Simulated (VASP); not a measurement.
BaBrF (space group P4/nmm): computed properties

The numbers are results of LDA (Ceperley-Alder, Perdew-Zunger), VASP's LDA PAW potentials (set 64) (plane waves; VASP 6.6.1), not measurements.

* **space group**: P4/nmm (129)
* **cell**: a = b = 4.425 Å, c = 7.278 Å, α = β = γ = 90.00°
* **volume per atom**: 23.75 Å^3/atom
* **band gap (over mesh and band path)**: 4.54 eV
* **smallest direct gap (over mesh and band path)**: 4.54 eV
* **band-edge character**: direct, Γ to Γ
* **density**: 5.51 g/cm³
* **optical Γ-point spectrum**: 76 (×2), 103 (×2), 105, 109, 116 (×2), 129, 221 (×3), 251 (×2), 275 cm⁻¹

```
CELL_PARAMETERS angstrom
      4.42473     0.00000     0.00000
      0.00000     4.42473     0.00000
      0.00000     0.00000     7.27827
ATOMIC_POSITIONS crystal
  Ba 0.00000 0.50000 0.80648
  Ba 0.50000 0.00000 0.19352
  Br 0.50000 0.00000 0.64919
  Br 0.00000 0.50000 0.35081
  F  0.50000 0.50000 0.00000
  F  0.00000 0.00000 0.00000
```

Unless said otherwise, spin-orbit coupling is left out, though it shifts the bands of the heavy elements here.

The structure comes from a computed database's BaBrF entry (P4/nmm); how it stands against other phases isn't given here. It was relaxed first, which changed the volume by -8 %. Symmetry was kept, so distortions that lower it aren't found.
